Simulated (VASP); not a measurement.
**BaSi2 (space group P4_332): computed properties**

Level of theory: PBEsol GGA, VASP's PBE PAW potentials (set 64) (plane waves; VASP).

```json
{
  "space_group": "P4_332 (212)",
  "cell": "a = b = c = 6.6916 Å, α = β = γ = 90.00°",
  "volume_per_atom": "24.97 Å³/atom",
  "band gap (over mesh and band path)": "0.01 eV",
  "smallest direct gap (over mesh and band path)": "0.03 eV",
  "band_edge_character": "indirect, Γ-X at 0.64 to Γ-X at 0.43",
  "density": "4.29 g/cm³"
}
```

```xyz
12
Lattice="6.6916 0.0000 0.0000 0.0000 6.6916 0.0000 0.0000 0.0000 6.6916" Properties=species:S:1:pos:R:3 pbc="T T T"
Ba     4.1822     2.5093     5.8551
Ba     2.5093     5.8551     4.1822
Ba     5.8551     4.1822     2.5093
Ba     0.8364     0.8364     0.8364
Si     5.5656     5.5656     5.5656
Si     6.1447     0.5469     3.8927
Si     4.4718     1.1260     2.2198
Si     3.8927     6.1447     0.5469
Si     2.2198     4.4718     1.1260
Si     2.7989     2.7989     2.7989
Si     1.1260     2.2198     4.4718
Si     0.5469     3.8927     6.1447
```

Unless said otherwise, spin-orbit coupling is left out, though it shifts the bands of the heavy elements here. The gaps are the smallest found at the sampled k-points. They are so small that the bands may cross between these points on Γ-X, so this run can't tell a narrow-gap semiconductor from a semimetal.

The structure comes from a computed database's BaSi2 entry (P4_332); how it stands against other phases isn't given here. It was relaxed first. Symmetry was kept, so distortions that lower it aren't found.
